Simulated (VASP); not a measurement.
Magnetocrystalline anisotropy of FePt (L1_0) from spin-orbit runs on the fixed collinear density, with SAXIS along Cartesian [0 0 1] and [1 0 0].

Here is the system:

```
CELL_PARAMETERS angstrom
      2.72794     0.00000     0.00000
      0.00000     2.72794     0.00000
      0.00000     0.00000     3.75704
ATOMIC_POSITIONS crystal
  Fe 0.00000 0.00000 0.00000
  Pt 0.50000 0.50000 0.50000
```

All values below come from PBE GGA with spin-orbit coupling, VASP's PBE PAW potentials (set 64) (plane waves; VASP). Numerical set-up: 400 eV cut-off, 15×15×11 Γ-centred mesh, tetrahedra with Blöchl corrections, potentials Fe Pt.

Such energies are good to about 0.2 meV per cell.

Which of the two axes is easier, and by how much?

[0 0 1] is easier, by 2.8 meV per cell.

The compound is FePt in the L1_0 structure. It was relaxed first.
